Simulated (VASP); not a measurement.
# TmN (Fm-3m) in VASP: further runs

TmN is run at these levels: LDA+U; tasks: single point.

Everything below comes from runs of VASP 6.6.1. Logs are shortened: lines on timing, memory, paths and dates and some standing lists are left out, and cuts for length are marked.

## 1. The cell of the first run

Symmetry: Fm-3m, No. 225, cubic system. Conventional cell: a = 4.809 Å, b = 4.809 Å, c = 4.809 Å, α = 90.00°, β = 90.00°, γ = 90.00°. Within 3.2 Å of Tm (site symmetry m-3m) lie 6 N at 2.40 Å. Within 3.2 Å of N (site symmetry m-3m) lie 6 Tm at 2.40 Å.

## 2. Single point, LDA+U, collinear spin, ferromagnetic start

Contents of INCAR:

```
SYSTEM = TmN
PREC     = Accurate       ! precision mode
ENCUT    = 600            ! plane-wave cutoff, eV
EDIFF    = 1E-6           ! SCF threshold, eV
ISMEAR   = 0              ! smearing method
SIGMA    = 0.05           ! smearing width, eV
LREAL    = .FALSE.        ! projectors in reciprocal space
LASPH    = .TRUE.         ! aspherical terms in the spheres
NELM     = 200            ! most SCF steps
ALGO     = Normal         ! electronic algorithm
ISIF     = 2              ! what is computed and relaxed
LWAVE    = .FALSE.        ! write WAVECAR
LCHARG   = .FALSE.        ! write CHGCAR
ISPIN    = 2              ! spin polarisation
MAGMOM   = 2.12 0.04      ! initial moments
LORBIT   = 11             ! projections on sites
NUPDOWN  = 2.0            ! fixed moment
LMAXMIX  = 6              ! l up to which the mixer works
LDAU     = .TRUE.         ! DFT+U
LDAUTYPE = 1            
LDAUL    = 3 -1           ! shell
LDAUU    = 4 0            ! U, eV
LDAUJ    = 0.7 0        
LDAUPRINT= 1            
GGA      = CA             ! functional
NBANDS   = 25             ! bands
GGA_COMPAT= .FALSE.
```

Contents of KPOINTS:

```
Automatic mesh
0
G
  7 7 7
  0 0 0
```

Contents of POSCAR:

```
TmN
1.0
    0.0000000000      2.4044996600      2.4044996600
    2.4044996600      0.0000000000      2.4044996600
    2.4044996600      2.4044996600      0.0000000000
Tm N
1 1
Direct
    0.5000000000      0.5000000000      0.5000000000
    0.0000000000      0.0000000000      0.0000000000
```

Potentials or basis: VASP PAW PBE potentials, release 64 (Tm, N).

The run is started by

```bash
cat potpaw_PBE.64/Tm/POTCAR potpaw_PBE.64/N/POTCAR > POTCAR
mpirun -np 1 vasp_std > vasp.out
```

OUTCAR:

```text
SYSTEM = TmN
   PREC = Accurate
   ENCUT = 600
   EDIFF = 1E-6
   ISMEAR = 0
   LREAL = .FALSE.
   LASPH = .TRUE.
   NELM = 200
   ISIF = 2
   ISPIN = 2
   LORBIT = 11
   NUPDOWN = 2.0
   GGA = CA

 ion  position               nearest neighbor table
   1  0.500  0.500  0.500-   2 2.40   2 2.40   2 2.40   2 2.40   2 2.40   2 2.40
   2  0.000  0.000  0.000-   1 2.40   1 2.40   1 2.40   1 2.40   1 2.40   1 2.40

  LATTYP: Found a face centered cubic cell.
 ALAT       =     4.8089993200

  Lattice vectors:

 A1 = (   0.0000000000,   2.4044996600,   2.4044996600)
 A2 = (   2.4044996600,   0.0000000000,   2.4044996600)
 A3 = (   2.4044996600,   2.4044996600,   0.0000000000)

Analysis of symmetry for initial positions (statically):
=====================================================================
 Subroutine PRICEL returns:
 Original cell was already a primitive cell.

 Routine SETGRP: Setting up the symmetry group for a
 face centered cubic supercell.

 Subroutine GETGRP returns: Found 48 space group operations
 (whereof 48 operations were pure point group operations)
 out of a pool of 48 trial point group operations.

The static configuration has the point symmetry O_h .

Analysis of symmetry for dynamics (positions and initial velocities):
=====================================================================
 Subroutine PRICEL returns:
 Original cell was already a primitive cell.

 Routine SETGRP: Setting up the symmetry group for a
 face centered cubic supercell.

 Subroutine GETGRP returns: Found 48 space group operations
 (whereof 48 operations were pure point group operations)
 out of a pool of 48 trial point group operations.

The dynamic configuration has the point symmetry O_h .

Analysis of structural, dynamic, and magnetic symmetry:
=====================================================================
 Subroutine PRICEL returns:
 Original cell was already a primitive cell.

 Routine SETGRP: Setting up the symmetry group for a
 face centered cubic supercell.

 Subroutine GETGRP returns: Found 48 space group operations
 (whereof 48 operations were pure point group operations)
 out of a pool of 48 trial point group operations.

The overall configuration has the point symmetry O_h .

 Subroutine INISYM returns: Found 48 space group operations
 (whereof 48 operations are pure point group operations),
 and found     1 'primitive' translations

----------------------------------------------------------------------------------------

                                     Primitive cell

  volume of cell :      27.8038

  direct lattice vectors                    reciprocal lattice vectors
     0.000000000  2.404499660  2.404499660    -0.207943469  0.207943469  0.207943469
     2.404499660  0.000000000  2.404499660     0.207943469 -0.207943469  0.207943469
     2.404499660  2.404499660  0.000000000     0.207943469  0.207943469 -0.207943469

  length of vectors
[... 120 lines left out ...]

 onsite density matrix

spin component  1

  1.0025  0.0000  0.0038 -0.0000  0.0000 -0.0000  0.0000
  0.0000  0.9934 -0.0000 -0.0000 -0.0000 -0.0000 -0.0000
  0.0038 -0.0000  1.0005  0.0000  0.0000 -0.0000 -0.0000
 -0.0000 -0.0000  0.0000  1.0055  0.0000 -0.0000 -0.0000
  0.0000 -0.0000  0.0000  0.0000  1.0005  0.0000 -0.0038
 -0.0000 -0.0000 -0.0000 -0.0000  0.0000  0.9975  0.0000
  0.0000 -0.0000 -0.0000 -0.0000 -0.0038  0.0000  1.0025

spin component  2

  0.6406 -0.0000 -0.2733 -0.0000 -0.0000 -0.0000 -0.0000
 -0.0000  0.9837 -0.0000  0.0000  0.0000 -0.0000  0.0000
 -0.2733 -0.0000  0.7817 -0.0000  0.0000  0.0000 -0.0000
 -0.0000  0.0000 -0.0000  0.4289  0.0000 -0.0000  0.0000
 -0.0000  0.0000  0.0000  0.0000  0.7817 -0.0000  0.2733
 -0.0000 -0.0000  0.0000 -0.0000 -0.0000  0.9934 -0.0000
 -0.0000  0.0000 -0.0000  0.0000  0.2733 -0.0000  0.6406

 occupancies and eigenvectors

  o =  0.4289  v =  0.0000  0.0000  0.0000  0.0000  0.0000  0.0000  0.0000 -0.0001  0.0000 -0.0001  0.0009  0.6124 -0.0000 -0.7906      0.0000  0.0000  0.0000  0.0000  0.0000  0.0000  0.0000  0.0000  0.0000  0.0000  0.0000  0.0000  0.0000  0.0000
  o =  0.4289  v =  0.0000  0.0000  0.0000  0.0000  0.0000  0.0000  0.0000  0.7906  0.0000  0.6124  0.0010  0.0001  0.0000 -0.0001      0.0000  0.0000  0.0000  0.0000  0.0000  0.0000  0.0000  0.0000  0.0000  0.0000  0.0000  0.0000  0.0000  0.0000
  o =  0.4289  v =  0.0000  0.0000  0.0000  0.0000  0.0000  0.0000  0.0000  0.0008 -0.0000  0.0006 -1.0000  0.0006 -0.0000 -0.0007      0.0000  0.0000  0.0000  0.0000  0.0000  0.0000  0.0000  0.0000  0.0000  0.0000  0.0000  0.0000  0.0000  0.0000
  o =  0.9837  v =  0.0000  0.0000  0.0000  0.0000  0.0000  0.0000  0.0000  0.0000 -1.0000  0.0000  0.0000 -0.0000 -0.0000 -0.0000      0.0000  0.0000  0.0000  0.0000  0.0000  0.0000  0.0000  0.0000  0.0000  0.0000  0.0000  0.0000  0.0000  0.0000
  o =  0.9934  v =  0.0000  0.0000  0.0000  0.0000  0.0000  0.0000  0.0000  0.0000 -0.0000 -0.0000 -0.0000  0.0001  1.0000  0.0001      0.0000  0.0000  0.0000  0.0000  0.0000  0.0000  0.0000  0.0000  0.0000  0.0000  0.0000  0.0000  0.0000  0.0000
  o =  0.9934  v =  0.0000  0.0000  0.0000  0.0000  0.0000  0.0000  0.0000  0.0000  0.0000  0.0000 -0.0000 -0.7906  0.0001 -0.6124      0.0000  0.0000  0.0000  0.0000  0.0000  0.0000  0.0000  0.0000  0.0000  0.0000  0.0000  0.0000  0.0000  0.0000
  o =  0.9934  v =  0.0000  0.0000  0.0000  0.0000  0.0000  0.0000  0.0000 -0.6124  0.0000  0.7906 -0.0000  0.0000  0.0000  0.0000      0.0000  0.0000  0.0000  0.0000  0.0000  0.0000  0.0000  0.0000  0.0000  0.0000  0.0000  0.0000  0.0000  0.0000
  o =  0.9934  v =  0.0000 -1.0000  0.0000  0.0000  0.0000  0.0000  0.0000  0.0000  0.0000  0.0000  0.0000  0.0000  0.0000  0.0000      0.0000  0.0000  0.0000  0.0000  0.0000  0.0000  0.0000  0.0000  0.0000  0.0000  0.0000  0.0000  0.0000  0.0000
  o =  0.9975  v = -0.6124  0.0000  0.7906 -0.0000  0.0000 -0.0000  0.0000  0.0000  0.0000  0.0000  0.0000  0.0000  0.0000  0.0000      0.0000  0.0000  0.0000  0.0000  0.0000  0.0000  0.0000  0.0000  0.0000  0.0000  0.0000  0.0000  0.0000  0.0000
  o =  0.9975  v =  0.0000  0.0000  0.0000  0.0000  0.0083  0.9999  0.0065  0.0000  0.0000  0.0000  0.0000  0.0000  0.0000  0.0000      0.0000  0.0000  0.0000  0.0000  0.0000  0.0000  0.0000  0.0000  0.0000  0.0000  0.0000  0.0000  0.0000  0.0000
  o =  0.9975  v =  0.0000  0.0000 -0.0000 -0.0000  0.7905 -0.0105  0.6123  0.0000  0.0000  0.0000  0.0000  0.0000  0.0000  0.0000      0.0000  0.0000  0.0000  0.0000  0.0000  0.0000  0.0000  0.0000  0.0000  0.0000  0.0000  0.0000  0.0000  0.0000
  o =  1.0055  v =  0.0000 -0.0000 -0.0000 -0.9998 -0.0112  0.0000  0.0145  0.0000  0.0000  0.0000  0.0000  0.0000  0.0000  0.0000      0.0000  0.0000  0.0000  0.0000  0.0000  0.0000  0.0000  0.0000  0.0000  0.0000  0.0000  0.0000  0.0000  0.0000
  o =  1.0055  v = -0.7906 -0.0000 -0.6124  0.0000 -0.0000  0.0000 -0.0000  0.0000  0.0000  0.0000  0.0000  0.0000  0.0000  0.0000      0.0000  0.0000  0.0000  0.0000  0.0000  0.0000  0.0000  0.0000  0.0000  0.0000  0.0000  0.0000  0.0000  0.0000
  o =  1.0055  v =  0.0000 -0.0000 -0.0000  0.0183 -0.6123  0.0000  0.7904  0.0000  0.0000  0.0000  0.0000  0.0000  0.0000  0.0000      0.0000  0.0000  0.0000  0.0000  0.0000  0.0000  0.0000  0.0000  0.0000  0.0000  0.0000  0.0000  0.0000  0.0000

 number of electron      27.9999996 magnetization       2.0000024

 Free energy of the ion-electron system (eV)
  ---------------------------------------------------
  ext. energy  EPLUGINS =         0.00000000
  ---------------------------------------------------
  free energy    TOTEN  =       -15.23385274 eV

  energy without entropy =      -15.21720956  energy(sigma->0) =      -15.22553115

 E-fermi :   2.7247     XC(G=0): -12.6086

 val. band max:        2.9523299457   @ k =   0.0000   0.0000   0.0000
 cond. band min:       2.7283044773   @ k =  -0.2857   0.2857   0.0000
 fundamental gap:     -0.2240254684
 Fermi energy:         3.1429529788

 spin component 1

 k-point     1 :       0.0000    0.0000    0.0000
  band No.  band energies     occupation
      1     -46.6995      1.00000
      2     -19.5391      1.00000
      3     -19.5391      1.00000
      4     -19.5391      1.00000
      5     -10.4709      1.00000
      6      -1.3487      1.00000
[... 549 lines left out ...]
     24      20.0504      0.00000
     25      23.6887      0.00000
 Fermi energy:         2.7246750753

 spin component 2

 k-point     1 :       0.0000    0.0000    0.0000
  band No.  band energies     occupation
      1     -45.9988      1.00000
      2     -19.0275      1.00000
      3     -19.0275      1.00000
      4     -19.0275      1.00000
      5     -10.2369      1.00000
      6       0.7933      1.00000
[... 549 lines left out ...]
     24      20.2573      0.00000
     25      23.7946      0.00000

------------------------ aborting loop because EDIFF is reached ----------------------------------------

  FORCE on cell =-STRESS in cart. coord.  units (eV):
  Direction    XX          YY          ZZ          XY          YZ          ZX
  --------------------------------------------------------------------------------------
  -------------------------------------------------------------------------------------
  Total       -1.6334398     -1.6334398     -1.6334398      0.0000000     -0.0000000     -0.0000000
  in kB      -94.1259935    -94.1259935    -94.1259935      0.0000000     -0.0000000     -0.0000000
  external PRESSURE =     -94.1259935 kB  Pullay stress =       0.0000000 kB

 VOLUME and BASIS-vectors are now :
 -----------------------------------------------------------------------------
  energy-cutoff  :      600.00
  volume of cell :       27.80
      direct lattice vectors                 reciprocal lattice vectors
     0.000000000  2.404499660  2.404499660    -0.207943469  0.207943469  0.207943469
     2.404499660  0.000000000  2.404499660     0.207943469 -0.207943469  0.207943469
     2.404499660  2.404499660  0.000000000     0.207943469  0.207943469 -0.207943469

 POSITION                                       TOTAL-FORCE (eV/Angst)
 -----------------------------------------------------------------------------------
      2.40450      2.40450      2.40450         0.000000      0.000000     -0.000000
      0.00000      0.00000      0.00000        -0.000000     -0.000000      0.000000
 -----------------------------------------------------------------------------------
    total drift:                                0.000000      0.000000      0.000000

  FREE ENERGIE OF THE ION-ELECTRON SYSTEM (eV)
  ---------------------------------------------------
  free  energy   TOTEN  =       -15.2338527450 eV

  energy  without entropy=      -15.2172095566  energy(sigma->0) =      -15.22553115

 total charge

# of ion       s       p       d       f       tot
--------------------------------------------------
    1        2.143   6.058   0.606  12.241  21.048
    2        1.228   2.386   0.000   0.000   3.614
--------------------------------------------------
tot          3.371   8.444   0.606  12.241  24.662

 magnetization (x)

# of ion       s       p       d       f       tot
--------------------------------------------------
    1        0.002  -0.003   0.026   1.750   1.775
    2        0.004   0.134   0.000   0.000   0.138
--------------------------------------------------
tot          0.006   0.131   0.026   1.750   1.913
```

It took 95 s on 1 thread of Intel Xeon (Emerald Rapids), shared host; peak memory 0.18 GiB.

Results:

```
Free energy                                           : -15.2339 eV
Pressure                                              : -9.4 GPa
Net moment                                            : 2.00 μB per cell
Site moments                                          : Tm +1.77; N +0.14 μB
Valence electrons inside the program's atomic spheres : Tm 21.05; N 3.61
```

Eigenvalues of the final occupation matrices:
| site | spin | trace | eigenvalues |
| --- | --- | --- | --- |
| site 1 f | 1 | 7.00 | 0.99 1.00 1.00 1.00 1.01 1.01 1.01 |
| site 1 f | 2 | 5.25 | 0.43 0.43 0.43 0.98 0.99 0.99 0.99 |

Caveat: the magnetic or orbital state may not be the lowest; the cell stands under tension; the PAW data sets were made with another functional, which shifts forces and pressure a little; spin-orbit coupling is left out, which moves the levels of the heavy elements; the total moment is fixed, so each spin has its own Fermi level and the state may be an excited one.

## 3. Single point, LDA+U, collinear spin, ferromagnetic start

Contents of INCAR:

```
SYSTEM = TmN
  ALGO = Normal
  EDIFF = 1E-6
  ENCUT = 600
  GGA = CA
  GGA_COMPAT = .FALSE.
  ISIF = 2
  ISMEAR = 0
  ISPIN = 2
  LASPH = .TRUE.
  LCHARG = .TRUE.
  LDAU = .TRUE.
  LDAUJ = 0.7 0
  LDAUL = 3 -1
  LDAUPRINT = 1
  LDAUTYPE = 1
  LDAUU = 4 0
  LELF = .TRUE.
  LMAXMIX = 6
  LORBIT = 11
  LREAL = .FALSE.
  LVHAR = .TRUE.
  LWAVE = .FALSE.
  MAGMOM = 1 0
  NBANDS = 25
  NELM = 200
  NUPDOWN = 1.0
  PREC = Accurate
  SIGMA = 0.05
```

Contents of KPOINTS:

```
k-points
0
G
  7 7 7
  0 0 0
```

POSCAR is that of step 2.

Potentials or basis: VASP PAW PBE potentials, release 64 (Tm, N).

The run is started by

```bash
cat potpaw_PBE.64/Tm/POTCAR potpaw_PBE.64/N/POTCAR > POTCAR
mpirun -np 1 vasp_std > vasp.out
```

Wall time 80 s (1 thread of Intel Xeon (Emerald Rapids), shared host); peak memory 0.18 GiB.

Results (log left out):

* Free energy: -15.5706 eV
* Pressure: -7.2 GPa
* Net moment: 1.00 μB per cell
* Site moments: Tm +1.17; N -0.13 μB
* Valence electrons inside the program's atomic spheres: Tm 21.15; N 3.59

Eigenvalues of the final occupation matrices:
| site | spin | trace | eigenvalues |
| --- | --- | --- | --- |
| site 1 f | 1 | 6.79 | 0.95 0.95 0.95 0.99 0.99 0.99 0.99 |
| site 1 f | 2 | 5.60 | 0.00 0.87 0.87 0.87 0.99 0.99 0.99 |

Caveat: the magnetic or orbital state may not be the lowest; the cell stands under tension; the PAW data sets were made with another functional, which shifts forces and pressure a little; spin-orbit coupling is left out, which moves the levels of the heavy elements; the total moment is fixed, so each spin has its own Fermi level and the state may be an excited one.

## 4. Single point, LDA+U, collinear spin, ferromagnetic start

Contents of INCAR:

```
PREC = Accurate
ENCUT = 600
EDIFF = 1E-6
ISMEAR = 0
SIGMA = 0.05
LREAL = F
LASPH = T
NELM = 200
ALGO = Normal
ISIF = 2
LWAVE = F
LCHARG = F
ISPIN = 2
MAGMOM = 2 0
LORBIT = 11
LMAXMIX = 6
LDAU = T
LDAUTYPE = 1
LDAUL = 3 -1
LDAUU = 4 0
LDAUJ = 0.7 0
LDAUPRINT = 1
GGA = CA
NBANDS = 25
GGA_COMPAT = F
```

Contents of KPOINTS:

```
Automatic mesh
0
Gamma
  7 7 7
```

POSCAR is that of step 3.

The run is started by

```bash
cat potpaw_PBE.64/Tm/POTCAR potpaw_PBE.64/N/POTCAR > POTCAR
mpirun -np 1 vasp_std > vasp.out
```

Wall time 96 s (1 thread of Intel Xeon 8481C, shared host); peak memory 0.18 GiB.

Results (log left out):

```yaml
Free_energy: -15.8005 eV
Pressure: -8.1 GPa
Net_moment: 1.91 μB per cell
Site_moments: Tm +1.71; N +0.12 μB
Valence_electrons_inside_the_program's_atomic_spheres: Tm 21.08; N 3.61
```

Levels at points of the mesh, in eV from the Fermi level:
Spin up:
```csv
k point,band 12,band 13,band 14,band 15,band 16,band 17,band 18,band 19
"(0.00, 0.00, 0.00)",-2.32,0.48,0.48,0.48,3.90,3.90,3.90,4.15
```
Spin down:
```csv
k point,band 10,band 11,band 12,band 13,band 14,band 15
"(0.00, 0.00, 0.00)",-1.17,-1.17,1.33,1.33,1.33,1.92
```

Eigenvalues of the final occupation matrices:
```
    site  spin  trace                         eigenvalues
site 1 f     1   6.99  1.00 1.00 1.00 1.00 1.00 1.00 1.00
site 1 f     2   5.30  0.00 0.77 0.77 0.77 0.99 0.99 0.99
```

Caveat: the magnetic or orbital state may not be the lowest; the cell stands under tension; the PAW data sets were made with another functional, which shifts forces and pressure a little; spin-orbit coupling is left out, which moves the levels of the heavy elements. The state reached can hang on the start; a lower one may exist.

## 5. Overview

```csv
fixed moment (μB),pressure (GPa),moment (μB)
2.0,-9.4,2.00
1.0,-7.2,1.00
-,-8.1,1.91
```

Alike in all rows: task single point; level LDA+U; potentials or basis VASP PAW PBE potentials, release 64 (Tm, N); spin collinear, ferromagnetic start; Tm f U = 4.0 eV, J = 0.7 eV; cell as given; k mesh 7 × 7 × 7; cutoff (eV) 600; smearing gaussian 0.05 eV.

Caveats: the magnetic or orbital state may not be the lowest; the cell stands under tension; the PAW data sets were made with another functional, which shifts forces and pressure a little; spin-orbit coupling is left out, which moves the levels of the heavy elements; the total moment is fixed, so each spin has its own Fermi level and the state may be an excited one (at least some runs).

Absolute energies hang on the potentials; compare differences alone.
